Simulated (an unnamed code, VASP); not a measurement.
## AlInP2: VASP beside the unnamed code

Wanted: the spread between two codes on one cell, functional and k mesh. Of the first pair: The structure shown is the start of the unnamed-code relaxation below; VASP solves that cell, so the two are compared at the walk's first step.

Program: the unnamed code. Level of theory: plane waves, with VASP 6.6.1 beside it; LDA. Results are calculated unless marked as measured.

### 1. The starting structure

The cell holds 16 atoms: 4 Al, 8 P and 4 In. Cell: a = 3.927 Å, b = 3.927 Å, c = 23.075 Å, α = 90.0°, β = 90.0°, γ = 90.0°. It derives from AlP and InP. As first built, before any earlier steps moved the atoms or strained the cell (in the runner's words): kind superlattice; a AlP; b InP; planes_each 8; in_plane_lattice_ang 5.5535; series ['offset AlP InP', 5.5535, 'in-plane lattice (Å)']. The structure's axis is c.

### 2. The unnamed code: relaxation, LDA

The unnamed code runs on its default PAW (the set named soft_2) files.

The two programs are compared at the cell with which this relaxation starts, whose forces are those of its first step.

The input, input.yaml:

```yaml
crystal:
  lattice:
    - [3.9269175093, 0.0, 0.0]
    - [0.0, 3.9269175093, 0.0]
    - [0.0, 0.0, 23.075]
  atoms:
    - { symbol: Al, position: [0.0, 0.0, 0.0] }
    - { symbol: P, position: [0.5, 0.0, 0.0578358613] }
    - { symbol: Al, position: [0.5, 0.5, 0.1156717226] }
    - { symbol: P, position: [0.0, 0.5, 0.173507584] }
    - { symbol: Al, position: [0.0, 0.0, 0.2313434453] }
    - { symbol: P, position: [0.5, 0.0, 0.2891793066] }
    - { symbol: Al, position: [0.5, 0.5, 0.3470151679] }
    - { symbol: P, position: [0.0, 0.5, 0.4048510293] }
    - { symbol: In, position: [0.0, 0.0, 0.4626868906] }
    - { symbol: P, position: [0.5, 0.0, 0.5298510293] }
    - { symbol: In, position: [0.5, 0.5, 0.5970151679] }
    - { symbol: P, position: [0.0, 0.5, 0.6641793066] }
    - { symbol: In, position: [0.0, 0.0, 0.7313434453] }
    - { symbol: P, position: [0.5, 0.0, 0.798507584] }
    - { symbol: In, position: [0.5, 0.5, 0.8656717226] }
    - { symbol: P, position: [0.0, 0.5, 0.9328358613] }
kpoints:
  mp_grid: { grid: [6, 6, 1] }
scf:
  occupations: { method: fermi_dirac, width: 0.02 }
  n_extra_bands: 16
hamiltonian:
  xc: lda
  pseudopotentials: { kind: paw }
output:
  forces: true
relax:
  f_tol: 0.03
  max_steps: 40
  cell: { fix: [a, b, angles] }
```

Started as:

```sh
$ dft run input.yaml --threads 3 --pin off --max-ram 8192MiB --backend cpu --events-out ev --progress --plain --runs-dir out
```

Numbers of over 12 decimals in the logs are rounded to 6 here.

The program printed:

```text
scf.n_extra_bands = 16 over 52 filled bands (N_el = 104.0): the run solves 68 bands
Engine: dft, x86_64-unknown-linux-gnu
Pseudopotentials: kind: paw
Pseudopotential: Al, paw, valence charge 3, recommended cutoff 420 eV (normal), Al.paw
Pseudopotential: P, paw, valence charge 5, recommended cutoff 420 eV (normal), P.paw
Pseudopotential: In, paw, valence charge 13, recommended cutoff 420 eV (normal), In.paw
Functional definition: SPW92
  exchange = slater_x
  correlation = pw_c
Crystal: 16 atoms, lattice volume = 355.832 Å³
Basis set: ecut = 420 eV, 7013 PW (Γ)
Bands: 68, of which v1, the nominal top of the filled ones, is band 52 counted from 1 (51 counted from 0)
Symmetry: 4 space group operations
Space group: Pmm2 (ITA 25), of the structure as read, at distance tolerance 7.1e-5 Å
k-points: 16 of 36
Non-local potential: Al, projectors of the file, l = 0: 2, l = 1: 2, l = 2: 1
Non-local potential: P, projectors of the file, l = 0: 2, l = 1: 2, l = 2: 2
Non-local potential: In, projectors of the file, l = 0: 2, l = 1: 2, l = 2: 2, l = 3: 2
PAW form: soft (Blöchl's): semilocal exchange-correlation on the pseudo side does not see the compensation charge
PAW frozen core: Al, regenerated for the run's functional, and the local potential with it (the file was generated under x = pbe(κ = 0.804, μ = 0.219515), c = pbe(β = 0.066725))
PAW frozen core: P, regenerated for the run's functional, and the local potential with it (the file was generated under x = pbe(κ = 0.804, μ = 0.219515), c = pbe(β = 0.066725))
PAW frozen core: In, regenerated for the run's functional, and the local potential with it (the file was generated under x = pbe(κ = 0.804, μ = 0.219515), c = pbe(β = 0.066725))
PAW one-centre angular grid: Al, 110 points (default); XC on 64 Gauss nodes
PAW one-centre angular grid: P, 110 points (default); XC on 64 Gauss nodes
PAW one-centre angular grid: In, 590 points (default); XC on 64 Gauss nodes
Initial density: superposition of atomic densities (neutral atoms: chi_scale 0, normalization atom), corrected by the library's trained network
Initial wavefunctions: pseudopotential atomic-orbital guess
Functional: x = slater, c = lda
SCF iter   1: F=—  HF=-29693.699382 eV  |F-HF|=—  |Δ(HF+E_count)|=         —  Δρ=6.51e-3  dr2=2.20e-1  ethr=1.77e-3  ⟨swp⟩=9.3  Hψ=5501  notcnv=0  defer=20
preconditioner: auto → Resta (q_TF=auto, 2.223 Å⁻¹)  ε∞=3.9  [insulator: Δε(μ)=0.819 eV  Ē_g=11.764 eV  σ=0.020 eV  W_gap=1.00  n_scr=60 (ndim 8)  ℏωp=20.1 eV  f_vac=0.000  D(μ)=0.00/eV (n_scr^D=0)  ε∞_Penn≈3.9]
SCF iter   2: F=—  HF=-29693.661430 eV  |F-HF|=—  |Δ(HF+E_count)|=   3.80e-2  Δρ=3.32e-3  dr2=4.89e-2  ethr=2.11e-4  ⟨swp⟩=2.3  Hψ=1531  notcnv=0  defer=122
SCF iter   3: F=—  HF=-29693.649208 eV  |F-HF|=—  |Δ(HF+E_count)|=   1.22e-2  Δρ=4.94e-4  dr2=1.59e-3  ethr=4.70e-5  ⟨swp⟩=3.2  Hψ=1873  notcnv=0  defer=131
SCF iter   4: F=—  HF=-29693.649026 eV  |F-HF|=—  |Δ(HF+E_count)|=   1.82e-4  Δρ=1.38e-4  dr2=9.73e-5  ethr=1.53e-6  ⟨swp⟩=2.9  Hψ=1832  notcnv=0  defer=131
SCF iter   5: F=—  HF=-29693.649146 eV  |F-HF|=—  |Δ(HF+E_count)|=   1.20e-4  Δρ=4.03e-5  dr2=8.16e-6  ethr=9.36e-8  ⟨swp⟩=2.4  Hψ=1756  notcnv=0  defer=131
SCF iter   6: F=—  HF=-29693.649148 eV  |F-HF|=—  |Δ(HF+E_count)|=   1.65e-6  Δρ=8.57e-6  dr2=5.78e-7  ethr=7.85e-9  ⟨swp⟩=2.9  Hψ=1713  notcnv=0  defer=131
SCF iter   7: F=-29693.649148 eV  HF=-29693.649148 eV  |F-HF|=1.43e-8  |Δ(HF+E_count)|=   2.05e-8  Δρ=1.86e-6  dr2=2.61e-8  ethr=9.62e-11  ⟨swp⟩=5.6  Hψ=3717  notcnv=0
SCF 1 converged in 7 iterations: F = -29693.649148 eV  dr2 = 2.61e-8
  greatest PAW one-centre occupation: 0.982 electrons in one spin orbital (limit 2), on the In atom at site 14 (counted from 0), in its partial waves of l = 2
relax step   1: F+E_penalty+E_count = -29693.64914778 eV  Δ(F+E_penalty+E_count) = +0.000e0 eV  max|allowed force component| = 1.734e0 eV/Å  Δτ_max = 0.0000 Å  P = +0.465 GPa  Ω = 355.832 Å³  fix = [a, b, alpha, beta, gamma]  reactions: a +0.847, b +1.755 GPa  (7 SCF iters, dr2 threshold 1.00e-7 eV, accepted)
[...]
relax step   3: F+E_penalty+E_count = -29694.03720741 eV  Δ(F+E_penalty+E_count) = -1.202e-2 eV  max|allowed force component| = 3.375e-2 eV/Å  Δτ_max = 0.0418 Å  P = +1.070 GPa  Ω = 351.916 Å³  energy of the carried Pulay correction = +1.028e-3 eV  fix = [a, b, alpha, beta, gamma]  reactions: a +1.566, b +1.590 GPa  (6 SCF iters, dr2 threshold 1.60e-6 eV, accepted)
[...]
relax step   4: F+E_penalty+E_count = -29694.03730952 eV  Δ(F+E_penalty+E_count) = -1.021e-4 eV  max|allowed force component| = 1.675e-3 eV/Å  Δτ_max = 0.0023 Å  P = +1.036 GPa  Ω = 352.053 Å³  energy of the carried Pulay correction = +9.917e-4 eV  fix = [a, b, alpha, beta, gamma]  reactions: a +1.551, b +1.552 GPa  (6 SCF iters, dr2 threshold 7.12e-8 eV, accepted)
[...]
relax step   5: F+E_penalty+E_count = -29694.03638870 eV  Δ(F+E_penalty+E_count) = +9.208e-4 eV  max|allowed force component| = 1.684e-3 eV/Å  Δτ_max = 0.0000 Å  P = +1.033 GPa  Ω = 352.053 Å³  fix = [a, b, alpha, beta, gamma]  reactions: a +1.549, b +1.551 GPa  stress off target by 2.05e-3 GPa on what of the cell is left free  SCF on the basis re-selected at this cell (its energy is not comparable with the rows above)  (8 SCF iters)
basis re-selected at this cell: Δ(F+E_penalty+E_count) = +9.208e-4 eV, ΔP = -0.003 GPa vs the last step (what re-selecting the basis moved, of the pressure what is left beyond the Pulay correction that the steps carried, after the strain that the cell walked since its last selection, with what the two solves' SCF thresholds leave and, on support functions, any second-order correction that the steps lacked; it is no m [...]
SCF converged after 8 iterations
Free energy (F): -29694.036389 eV
Harris-Foulkes:  -29694.036389 eV  (|F-HF|=1.09e-11)
Internal energy: -29694.036389 eV  (E = F + TS)
E sigma→0 (E₀):  -29694.036389 eV
Fermi energy:    7.034606 eV
--- Per-component energies (eV) ---
  E_band       = -201.445994
  E_kinetic    = 1641.568848
  E_local      = -12080.346130  (includes V_loc(G=0)·N_el)
  E_nonlocal   = 1810.096865
  E_hartree    = 5370.884638
  E_xc         = -1503.818910
  E_vxc        = -1012.458047  (∫ρ·V_xc dr)
  E_paw        = -22159.819056  (= ΣΔE_a)
  E_vpaw       = -1302.076917  (= ΣTr[D̂ρ^β])
  E_aug_tail   = 0.000113  (compensation charges beyond the density's cutoff)
  E_ewald      = -2774.902581
  E_core_change = 2.299824  (= ΣΔE_core)
  E_smearing   = -0.000000  (= −TS)
  E_closure    = 0.000000  (closes the sum)
  Σ components = -29694.036389   (vs F -29694.036389, Δ=0.00e0)
--- Forces (eV/Å), atoms counted from 1 ---
  atom   1  Al     0.00000000     0.00000000    -0.00005203
  atom   2  P      0.00000000     0.00000000    -0.00053713
  atom   3  Al     0.00000000     0.00000000     0.00107822
  atom   4  P      0.00000000     0.00000000    -0.00033495
  atom   5  Al     0.00000000     0.00000000    -0.00037691
  atom   6  P      0.00000000     0.00000000     0.00083833
  atom   7  Al     0.00000000     0.00000000    -0.00013829
  atom   8  P      0.00000000     0.00000000     0.00072228
  atom   9  In     0.00000000     0.00000000    -0.00076985
  atom  10  P      0.00000000     0.00000000     0.00100307
  atom  11  In     0.00000000     0.00000000    -0.00064765
  atom  12  P      0.00000000     0.00000000    -0.00017746
  atom  13  In     0.00000000     0.00000000     0.00098798
  atom  14  P      0.00000000     0.00000000    -0.00167345
  atom  15  In     0.00000000     0.00000000     0.00168431
  atom  16  P      0.00000000     0.00000000    -0.00160430
  max |Σ_I F_I| component: 2.18e-6 eV/Å
--- Stress (GPa, compression-positive) ---
        1.549194       0.000000       0.000000
        0.000000       1.550759       0.000000
        0.000000       0.000000      -0.002048
  P = ⅓ Tr σ = 1.0326 GPa (10.326 kbar)
--- Relaxed structure (4 steps of the walk, 4 accepted, 1 SCFs on fresh bases) ---
  F+E_penalty+E_count = -29694.03638870 eV   max|allowed force component| = 1.684e-3 eV/Å   (the final SCF, on the basis selected at the relaxed cell)
  cell:  # Å, volume = 352.0531 Å³
    - [3.9269175093, 0.0, 0.0]
    - [0.0, 3.9269175093, 0.0]
    - [0.0, 0.0, 22.829931]
  atoms:
    - { symbol: Al, position: [0.0, 0.0, -0.00539379] }
    - { symbol: P, position: [0.5, 0.0, 0.052689] }
    - { symbol: Al, position: [0.5, 0.5, 0.110768] }
    - { symbol: P, position: [0.0, 0.5, 0.168842] }
    - { symbol: Al, position: [0.0, 0.0, 0.226913] }
    - { symbol: P, position: [0.5, 0.0, 0.284995] }
    - { symbol: Al, position: [0.5, 0.5, 0.343081] }
    - { symbol: P, position: [0.0, 0.5, 0.400166] }
    - { symbol: In, position: [0.0, 0.0, 0.467854] }
    - { symbol: P, position: [0.5, 0.0, 0.534806] }
    - { symbol: In, position: [0.5, 0.5, 0.601821] }
    - { symbol: P, position: [0.0, 0.5, 0.668845] }
    - { symbol: In, position: [0.0, 0.0, 0.735867] }
    - { symbol: P, position: [0.5, 0.0, 0.802885] }
    - { symbol: In, position: [0.5, 0.5, 0.869833] }
    - { symbol: P, position: [0.0, 0.5, 0.937524] }
```

Wall time 54 s (3 threads of Intel Xeon at 2.80GHz (Skylake/Cascade Lake), shared host); peak memory 0.87 GiB.

Reading the cycles: dr2 is the Hartree energy of the density residual (eV), the measure of convergence; HF is the Harris–Foulkes estimate of the energy, which meets the free energy F at convergence.

(Continued in part 2 of 2.)

[Lines on the potential files, build, host, timing and source positions are cut from VASP's logs without a mark.]

[Logs are printed without paths, hosts, clocks, repeated set-up lines and the standing remarks that a program may print on its own settings, such as how far it seeks lower states.]

[Hosts, paths, dates, database ids (printed as entryN), source tags and the programs' standing remarks are cut or masked in the printed files.]

[VASP runs that did not converge can be left out without a line of their own.]
